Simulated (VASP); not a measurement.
Si (diamond) at three volumes. Level of theory: G0W0 on PBE orbitals, VASP's PBE PAW potentials (set 64) (plane waves; VASP). Numerical set-up: PREC = Normal, 350 eV cut-off, 4×4×4 Γ-centred mesh, Gaussian smearing of 0.010 eV, potentials Si_GW.

The mesh is coarse and the basis finite, so the quasiparticle values are not converged.

```tsv
V (Å³/atom)	PBE gap on the mesh (eV)	G0W0 gap (eV)	PBE direct gap (eV)	G0W0 direct gap (eV)
19.22	0.61	1.12	2.56	3.20
20.02	0.69	1.18	2.54	3.17
20.82	0.77	1.27	2.53	3.16
```

Estimate the volume deformation potential dE/d ln V of the smallest direct gap at both levels.

From the outer points, -0.4 eV in PBE and roughly -0.5 eV in G0W0. The G0W0 direct gap falls unevenly over the three volumes, so numerical scatter is comparable to the change itself: its slope is only rough, and the difference from PBE isn't resolved.

Runs of the series that failed, ran out of time, didn't relax or are held back are left out.

The compound is Si in the diamond structure.
